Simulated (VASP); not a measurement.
Output of a VASP run:

File OSZICAR:
```
...
DAV:   4    -0.171553637501E+03   -0.60614E+00   -0.60463E+00  1886   0.111E+01
DAV:   5    -0.171565819648E+03   -0.12182E-01   -0.12177E-01  1924   0.144E+00    0.298E+01
DAV:   6    -0.162858385415E+03    0.87074E+01   -0.20595E+01  1769   0.308E+01    0.716E+00
DAV:   7    -0.159804634418E+03    0.30538E+01   -0.82667E+00  1661   0.151E+01    0.548E+00
DAV:   8    -0.157452950702E+03    0.23517E+01   -0.20571E+00  1911   0.822E+00    0.212E+00
DAV:   9    -0.155682337902E+03    0.17706E+01   -0.33793E-01  1720   0.469E+00    0.135E+00
DAV:  10    -0.154848992413E+03    0.83335E+00   -0.42771E-01  1670   0.639E+00    0.297E-01
DAV:  11    -0.154571854734E+03    0.27714E+00   -0.25205E-01  1565   0.538E+00    0.176E-01
DAV:  12    -0.154317789327E+03    0.25407E+00   -0.28440E-01  1530   0.588E+00    0.144E-01
DAV:  13    -0.154305205824E+03    0.12584E-01   -0.74277E-02  1593   0.273E+00    0.155E-01
DAV:  14    -0.154093652386E+03    0.21155E+00   -0.39548E-01  1495   0.554E+00    0.229E-01
DAV:  15    -0.154025288350E+03    0.68364E-01   -0.15356E-02  1768   0.932E-01    0.194E-01
DAV:  16    -0.154001986460E+03    0.23302E-01   -0.41234E-02  1523   0.215E+00    0.199E-01
DAV:  17    -0.154124914629E+03   -0.12293E+00   -0.64788E-02  1502   0.239E+00    0.199E-01
DAV:  18    -0.154253052984E+03   -0.12814E+00   -0.58856E-02  1502   0.226E+00    0.247E-01
DAV:  19    -0.154258727622E+03   -0.56746E-02   -0.16746E-02  1691   0.121E+00    0.281E-01
DAV:  20    -0.154258089906E+03    0.63772E-03   -0.44244E-04  1999   0.134E-01    0.287E-01
DAV:  21    -0.154252554285E+03    0.55356E-02   -0.20095E-03  1621   0.378E-01    0.227E-01
DAV:  22    -0.154252490081E+03    0.64204E-04   -0.37777E-03  1544   0.466E-01    0.124E-01
DAV:  23    -0.154258607137E+03   -0.61171E-02   -0.51658E-03  1530   0.645E-01    0.895E-02
DAV:  24    -0.154260995448E+03   -0.23883E-02   -0.28379E-03  1509   0.486E-01    0.906E-02
DAV:  25    -0.154260968138E+03    0.27310E-04   -0.79027E-04  1706   0.230E-01    0.107E-01
DAV:  26    -0.154261041763E+03   -0.73625E-04   -0.19130E-04  1885   0.932E-02    0.114E-01
DAV:  27    -0.154260931943E+03    0.10982E-03   -0.67233E-04  1558   0.218E-01    0.817E-02
DAV:  28    -0.154261176722E+03   -0.24478E-03   -0.10546E-03  1516   0.310E-01    0.459E-02
DAV:  29    -0.154261287896E+03   -0.11117E-03   -0.12614E-04  1586   0.941E-02    0.383E-02
DAV:  30    -0.154261302887E+03   -0.14991E-04   -0.52699E-05  1600   0.599E-02    0.177E-02
DAV:  31    -0.154261337323E+03   -0.34437E-04   -0.10511E-04  1558   0.926E-02    0.727E-03
DAV:  32    -0.154261355948E+03   -0.18625E-04   -0.18921E-05  1698   0.394E-02    0.109E-02
DAV:  33    -0.154261356061E+03   -0.11296E-06   -0.30454E-05  1565   0.593E-02    0.878E-03
DAV:  34    -0.154261359492E+03   -0.34305E-05   -0.16716E-05  1558   0.385E-02    0.397E-03
DAV:  35    -0.154261358324E+03    0.11679E-05   -0.60922E-06  1674   0.201E-02    0.262E-03
DAV:  36    -0.154261356630E+03    0.16941E-05   -0.10724E-06  1569   0.866E-03    0.206E-03
DAV:  37    -0.154261359899E+03   -0.32696E-05   -0.48201E-07  1457   0.642E-03    0.146E-03
DAV:  38    -0.154261358182E+03    0.17170E-05   -0.83138E-07  1380   0.833E-03    0.833E-04
DAV:  39    -0.154261358219E+03   -0.36640E-07   -0.40877E-07  1386   0.546E-03
   1 F= -.15426136E+03 E0= -.15426136E+03  d E =0.000000E+00
       N       E                     dE             ncg
       N       E                     dE             ncg
       N       E                     dE             ncg
```

### OUTCAR
```
------------------------ aborting loop because EDIFF is reached ----------------------------------------
  FORCE on cell =-STRESS in cart. coord.  units (eV):
  Direction    XX          YY          ZZ          XY          YZ          ZX
  --------------------------------------------------------------------------------------
  Total       -0.0992626     -0.0992626     -0.0491513     -0.0000000      0.0000000      0.0000000
  in kB       -1.2390566     -1.2390570     -0.6135367     -0.0000000      0.0000000      0.0000000
  external PRESSURE =      -1.0305501 kB  Pullay stress =       0.0000000 kB
  volume of cell :      128.35
      direct lattice vectors                 reciprocal lattice vectors
     1.653239415 -2.863495091  0.000000000     0.302436535 -0.174611789  0.000000000
     1.653239415  2.863495091  0.000000000     0.302436535  0.174611789  0.000000000
     0.000000000  0.000000000 13.556350439     0.000000000  0.000000000  0.073766166
 POSITION                                       TOTAL-FORCE (eV/Angst)
 -----------------------------------------------------------------------------------
      1.65324      0.95450      3.38909         0.000000     -0.000000     -0.000000
      1.65324     -0.95450     10.16726        -0.000000     -0.000000     -0.000000
      1.65324      0.95450     11.82223        -0.000000     -0.000000      0.001355
      1.65324     -0.95450      5.04406         0.000000      0.000000      0.001355
      1.65324     -0.95450      1.73412         0.000000      0.000000     -0.001355
      1.65324      0.95450      8.51229        -0.000000      0.000000     -0.001355
 -----------------------------------------------------------------------------------
    total drift:                                0.000227      0.001562     -0.000030
  FREE ENERGIE OF THE ION-ELECTRON SYSTEM (eV)
  ---------------------------------------------------
  free  energy   TOTEN  =      -154.2613582190 eV

  energy  without entropy=     -154.2613582190  energy(sigma->0) =     -154.26135822

 total charge

# of ion       s       p       d       tot
------------------------------------------
    1        2.270   6.188   3.903  12.361
    2        2.270   6.188   3.903  12.361
    3        1.484   2.365   0.064   3.912
    4        1.484   2.365   0.064   3.912
    5        1.484   2.365   0.064   3.912
    6        1.484   2.365   0.064   3.912
--------------------------------------------------
tot         10.478  21.834   8.060  40.372

 Electric field gradients after diagonalization (V/A^2)
 (convention: |V_zz| > |V_xx| > |V_yy|)
----------------------------------------------------------------------
 ion       V_xx      V_yy      V_zz     asymmetry (V_yy - V_xx)/ V_zz
----------------------------------------------------------------------
   1      36.121    36.115   -72.236       0.000
   2      36.121    36.115   -72.236       0.000
   3      51.378    51.377  -102.755       0.000
   4      51.378    51.377  -102.755       0.000
   5      51.378    51.377  -102.755       0.000
   6      51.378    51.377  -102.755       0.000
```
(Selected blocks of OUTCAR.)

POSCAR:
```
MoSe2
1
    1.6532394148    -2.8634950909     0.0000000000
    1.6532394148     2.8634950909     0.0000000000
    0.0000000000     0.0000000000    13.5563504389
Mo Se
2 4
Direct
  0.3333330000   0.6666670000   0.2500000000
  0.6666670000   0.3333330000   0.7500000000
  0.3333330000   0.6666670000   0.8720809233
  0.6666670000   0.3333330000   0.3720809233
  0.6666670000   0.3333330000   0.1279190767
  0.3333330000   0.6666670000   0.6279190767
```

Problem. Reconstruct the remaining input files.

Solution. This is not unique; one that fits is the input of the run itself, SCAN meta-GGA, plane waves, VASP's PBE PAW potentials (set 64).

File KPOINTS:
```
Automatic mesh
0
Gamma
9 9 2
0 0 0
```

INCAR:
```
# general
SYSTEM  = MoSe2
PREC    = Accurate
ENCUT   = 520   # plane-wave cut-off (eV)
LREAL   = .FALSE.   # projection in real space or not
LASPH   = .TRUE.

# electronic loop
EDIFF   = 1E-7   # SCF stop (eV)
NELM    = 100
ALGO    = Normal
LMAXMIX = 4   # l cut-off of mixed one-centre charges
LMIXTAU = .TRUE.

# smearing
ISMEAR  = -5   # tetrahedra, Bloechl

# functional
METAGGA = SCAN

# ions
ISIF    = 2   # forces and stress, cell fixed

# output
LWAVE   = .FALSE.
LCHARG  = .FALSE.
LORBIT  = 11
NEDOS   = 601

# other
LEFG    = .TRUE.
```

File KPOINTS_OPT:
```
k-points along high-symmetry lines
6
Line-mode
Reciprocal
  0.000000   0.000000   0.000000 ! GAMMA
 -0.000000   0.500000   0.000000 ! M

 -0.000000   0.500000   0.000000 ! M
 -0.333333   0.666667   0.000000 ! K

 -0.333333   0.666667   0.000000 ! K
  0.000000   0.000000   0.000000 ! GAMMA

  0.000000   0.000000   0.000000 ! GAMMA
  0.000000   0.000000   0.500000 ! A

  0.000000   0.000000   0.500000 ! A
 -0.000000   0.500000   0.500000 ! L

 -0.000000   0.500000   0.500000 ! L
 -0.333333   0.666667   0.500000 ! H

 -0.333333   0.666667   0.500000 ! H
  0.000000   0.000000   0.500000 ! A

 -0.000000   0.500000   0.500000 ! L
 -0.000000   0.500000   0.000000 ! M

 -0.333333   0.666667   0.500000 ! H
 -0.333333   0.666667   0.000000 ! K
```

POTCAR, in this order: Mo_sv Se (PBE.64 set). Program: vasp_std.

The compound is MoSe2 in the 2H layered structure. It was relaxed first, which changed the volume by +6 %.
